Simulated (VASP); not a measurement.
A VASP calculation is set up with these files.

File KPOINTS:
```
Automatic mesh
0
gamma
 10 10 6
```

### INCAR
```
AGGAC  =  0.0
ALGO  =  Normal
EDIFF  =  1E-7
EDIFFG  =  -0.01
ENCUT  =  520
GGA  =  CX
IBRION  =  2
ISIF  =  4
ISMEAR  =  1
ISPIN  =  2
LASPH  =  .TRUE.
LCHARG  =  .FALSE.
LMAXMIX  =  4
LORBIT  =  10
LREAL  =  .FALSE.
LUSE_VDW  =  .TRUE.
LWAVE  =  .FALSE.
MAGMOM  =  2*2.5 2*-0.1
NELM  =  100
NSW  =  30
PREC  =  Accurate
SIGMA  =  0.1
SYSTEM  =  MnAs
```

File POSCAR:
```
MnAs
1
    1.7615996276    -3.0511796155     0.0000000000
    1.7615996276     3.0511796155     0.0000000000
    0.0000000000     0.0000000000     5.2278623698
Mn As
2 2
Direct
  0.0000000000   0.0000000000   0.5000000000
  0.0000000000   0.0000000000   0.0000000000
  0.3333330000   0.6666670000   0.2500000000
  0.6666670000   0.3333330000   0.7500000000
```

POTCAR, in this order: Mn_pv As (PBE.64 set). Program: vasp_std.

Question: Translate this vdW-DF-cx calculation to Quantum ESPRESSO's pw.x.

Answer: One equivalent input (not run):
```
&CONTROL
  calculation = 'vc-relax'
  pseudo_dir = './pseudo'
  outdir = './out'
  tprnfor = .true.
  tstress = .true.
  nstep = 30
  forc_conv_thr = 0.00039
/
&SYSTEM
  ibrav = 0
  nat = 4
  ntyp = 2
  ecutwfc = 96
  occupations = 'smearing'
  smearing = 'methfessel-paxton'
  degauss = 0.00735
  input_dft = 'vdw-df-cx'
  nspin = 2
  starting_magnetization(1) = 0.25
  starting_magnetization(2) = -0.01
/
&ELECTRONS
  conv_thr = 7.3e-09
  electron_maxstep = 100
/
&IONS
/
&CELL
  cell_dofree = 'shape'
/
ATOMIC_SPECIES
  Mn 54.938 Mn.upf
  As 74.922 As.upf
CELL_PARAMETERS angstrom
     1.7615996   -3.0511796    0.0000000
     1.7615996    3.0511796    0.0000000
     0.0000000    0.0000000    5.2278624
ATOMIC_POSITIONS crystal
  Mn   0.0000000  0.0000000  0.5000000
  Mn   0.0000000  0.0000000  0.0000000
  As   0.3333330  0.6666670  0.2500000
  As   0.6666670  0.3333330  0.7500000
K_POINTS automatic
  10 10 6 0 0 0
```
What does not carry over: the potentials are each code's own (VASP's PAW set, PseudoDojo norm-conserving files in pw.x), so ENCUT and ecutwfc are chosen apart and not converted; conv_thr bounds pw.x's estimated SCF error, while EDIFF bounds the energy change between steps; starting_magnetization is a fraction of the valence charge and MAGMOM a moment in μB, so they match only roughly; forc_conv_thr acts on force components and is met together with etot_conv_thr.

The compound is MnAs in the NiAs type structure. This cell is one point of a volume scan, at 0.94 of the reference volume. Symmetry was kept, so distortions that lower it aren't found.
